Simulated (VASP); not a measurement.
Level of theory: PBEsol GGA, VASP's PBE PAW potentials (set 64) (plane waves; VASP 6.6.1).

The input files of a VASP run:

POSCAR:
```
PbF2
1.0
  0.0000000000   2.8482028807   2.8482028807
  2.8482028807   0.0000000000   2.8482028807
  2.8482028807   2.8482028807   0.0000000000
Pb F
1 2
Cart
  0.0000000000   0.0000000000   0.0000000000
  1.4241014404   1.4241014404   1.4241014404
  4.2723043211   4.2723043211   4.2723043211
```

**INCAR**
```
LCHARG  =  .False.
SYSTEM  =  PbF2
LREAL  =  .False.
GGA  =  PS   ! PBEsol
IBRION  =  2
EDIFF  =  1E-6   ! SCF stop (eV)
ENCUT  =  620   ! plane-wave cut-off (eV)
LMAXMIX  =  4   ! l cut-off of mixed one-centre charges
LWAVE  =  .False.
ISMEAR  =  0
NELM  =  100
EDIFFG  =  -0.02   ! ionic stop
ALGO  =  Normal
PSTRESS  =  100
LASPH  =  .True.   ! aspherical one-centre terms
SIGMA  =  0.05
ISIF  =  3   ! ions, shape and volume
PREC  =  Accurate
NSW  =  40   ! most ionic steps
```

KPOINTS:
```
Automatic mesh
0
Gamma
7 7 7
0 0 0
```

POTCAR, in this order: Pb_d F (PBE.64 set). Program: vasp_std.

Output of the run:

OSZICAR:
```
       N       E                     dE             d eps       ncg     rms          rms(c)
DAV:   1     0.329819092137E+03    0.32982E+03   -0.16843E+04   720   0.208E+03
DAV:   2     0.132364361515E+02   -0.31658E+03   -0.30416E+03   820   0.508E+02
DAV:   3    -0.153195517299E+02   -0.28556E+02   -0.28258E+02   820   0.164E+02
DAV:   4    -0.162048642785E+02   -0.88531E+00   -0.88294E+00   780   0.293E+01
DAV:   5    -0.162339447031E+02   -0.29080E-01   -0.29079E-01   832   0.542E+00    0.695E+00
DAV:   6    -0.148016264913E+02    0.14323E+01   -0.74670E+00   962   0.254E+01    0.236E+00
DAV:   7    -0.147944546962E+02    0.71718E-02   -0.30046E-01   728   0.420E+00    0.139E+00
DAV:   8    -0.147906967659E+02    0.37579E-02   -0.72951E-02   724   0.366E+00    0.446E-01
DAV:   9    -0.147884396697E+02    0.22571E-02   -0.12946E-02   930   0.110E+00    0.967E-02
DAV:  10    -0.147894732679E+02   -0.10336E-02   -0.13314E-03   720   0.261E-01    0.257E-02
DAV:  11    -0.147895052232E+02   -0.31955E-04   -0.49076E-05   762   0.728E-02    0.974E-03
DAV:  12    -0.147895148125E+02   -0.95893E-05   -0.27333E-05   720   0.603E-02    0.506E-03
DAV:  13    -0.147895143621E+02    0.45036E-06   -0.16575E-06   602   0.216E-02
   1 F= -.11905269E+02 E0= -.11905269E+02  d E =-.119053E+02
```

**OUTCAR**
```
------------------------ aborting loop because EDIFF is reached ----------------------------------------
  FORCE on cell =-STRESS in cart. coord.  units (eV):
  Direction    XX          YY          ZZ          XY          YZ          ZX
  --------------------------------------------------------------------------------------
  Total        2.8929109      2.8929109      2.8929109      0.0000000      0.0000000     -0.0000000
  in kB      100.3004497    100.3004497    100.3004497      0.0000000      0.0000000     -0.0000000
  external PRESSURE =       0.3004497 kB  Pullay stress =     100.0000000 kB
  volume of cell :       46.21
      direct lattice vectors                 reciprocal lattice vectors
     0.000000000  2.848202881  2.848202881    -0.175549292  0.175549292  0.175549292
     2.848202881  0.000000000  2.848202881     0.175549292 -0.175549292  0.175549292
     2.848202881  2.848202881  0.000000000     0.175549292  0.175549292 -0.175549292
 POSITION                                       TOTAL-FORCE (eV/Angst)
 -----------------------------------------------------------------------------------
      0.00000      0.00000      0.00000        -0.000000     -0.000000      0.000000
      1.42410      1.42410      1.42410         0.000000      0.000000      0.000000
      4.27230      4.27230      4.27230        -0.000000     -0.000000     -0.000000
 -----------------------------------------------------------------------------------
    total drift:                                0.000000      0.000000      0.000000
  FREE ENERGIE OF THE ION-ELECTRON SYSTEM (eV)
  ---------------------------------------------------
  free  energy   TOTEN  =       -14.7895143621 eV

  energy  without entropy=      -14.7895143621  energy(sigma->0) =      -14.78951436
  enthalpy is  TOTEN    =       -11.9052691702 eV   P V=        2.8842451919

 reached required accuracy - stopping structural energy minimisation
```
(Selected blocks of OUTCAR.)

OUTCAR:
```
 val. band max:        3.3206106333   @ k =  -0.2857   0.4286   0.1429

 cond. band min:       7.5885738612   @ k =   0.4286   0.4286   0.0000


 Fermi energy:         3.5391144368

 k-point     1 :       0.0000    0.0000    0.0000
  band No.  band energies     occupation
      1     -18.7379      2.00000
      2     -17.8465      2.00000
      3     -11.2768      2.00000
      4     -11.2768      2.00000
      5     -11.2768      2.00000
      6     -11.1403      2.00000
      7     -11.1403      2.00000
      8      -1.4616      2.00000
      9       0.0173      2.00000
     10       0.0173      2.00000
     11       0.0173      2.00000
     12       0.5275      2.00000
     13       0.5275      2.00000
     14       0.5275      2.00000
     15      10.0472      0.00000
     16      10.0472      0.00000
     17      10.0472      0.00000
     18      14.0617      0.00000

 k-point     2 :       0.1429    0.0000    0.0000
  band No.  band energies     occupation
      1     -18.6821      2.00000
      2     -17.8987      2.00000
      3     -11.2626      2.00000
      4     -11.2626      2.00000
      5     -11.2061      2.00000
      6     -11.1406      2.00000
      7     -11.1406      2.00000
      8      -2.0384      2.00000
      9      -0.1737      2.00000
     10      -0.0481      2.00000
     11      -0.0481      2.00000
     12       0.5000      2.00000
     13       0.5000      2.00000
     14       1.2973      2.00000
     15       9.3237      0.00000
     16      10.2634      0.00000
     17      10.2634      0.00000
     18      15.3328      0.00000

 k-point     3 :       0.2857    0.0000    0.0000
  band No.  band energies     occupation
      1     -18.5409      2.00000
      2     -18.0263      2.00000
      3     -11.2405      2.00000
      4     -11.2405      2.00000
      5     -11.1307      2.00000
      6     -11.1307      2.00000
      7     -11.0536      2.00000
      8      -2.8460      2.00000
      9      -0.4715      2.00000
...
```

Unless said otherwise, spin-orbit coupling is left out, though it shifts the bands of the heavy elements here.

The compound is PbF2 in the fluorite structure, the β form. It was relaxed first under an external pressure of 10 GPa. Symmetry holds it in this form: the real compound turns to the denser cotunnite type (α) well below that pressure.
